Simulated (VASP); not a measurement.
OSZICAR of a VASP run on Ga₈As₇Sb (ordered alloy cell):

### OSZICAR
```
       N       E                     dE             d eps       ncg     rms          rms(c)
DAV:   1     0.132736999327E+04    0.13274E+04   -0.53779E+04  1452   0.197E+03
DAV:   2     0.200433751408E+03   -0.11269E+04   -0.10903E+04  1464   0.560E+02
DAV:   3    -0.452424027185E+02   -0.24568E+03   -0.23053E+03  1680   0.183E+02
DAV:   4    -0.648097152988E+02   -0.19567E+02   -0.19166E+02  1600   0.517E+01
DAV:   5    -0.660917833928E+02   -0.12821E+01   -0.12745E+01  1858   0.137E+01    0.798E+00
DAV:   6    -0.651050902301E+02    0.98669E+00   -0.21130E+00  1874   0.111E+01    0.468E+00
DAV:   7    -0.650049683671E+02    0.10012E+00   -0.10804E+00  1598   0.376E+00    0.151E+00
DAV:   8    -0.650084135179E+02   -0.34452E-02   -0.20084E-01  1658   0.486E+00    0.299E-01
DAV:   9    -0.650118858567E+02   -0.34723E-02   -0.35367E-02  1530   0.164E+00    0.130E-01
DAV:  10    -0.650126735440E+02   -0.78769E-03   -0.72601E-03  1924   0.643E-01    0.849E-02
DAV:  11    -0.650132139616E+02   -0.54042E-03   -0.20338E-03  1484   0.321E-01    0.403E-02
DAV:  12    -0.650134024073E+02   -0.18845E-03   -0.84996E-04  1528   0.209E-01    0.129E-02
DAV:  13    -0.650134114045E+02   -0.89971E-05   -0.12604E-04  1974   0.645E-02    0.127E-02
DAV:  14    -0.650134166165E+02   -0.52120E-05   -0.23740E-05  1568   0.198E-02    0.673E-03
DAV:  15    -0.650134134707E+02    0.31458E-05   -0.16160E-05  1608   0.392E-02    0.276E-03
DAV:  16    -0.650134142109E+02   -0.74014E-06   -0.36315E-06  1292   0.110E-02
   1 F= -.65013414E+02 E0= -.65012812E+02  d E =-.120518E-02
```

Which electronic solver shows in the log?

It is blocked Davidson (ALGO = Normal, or the opening steps of other solvers). The INCAR had ALGO = Normal.

Can the final energy be trusted as converged?

The run converged. It stopped with EDIFF = 1E-6, NELM = 100 (PBE GGA, plane waves, VASP's PBE PAW potentials (set 64)).
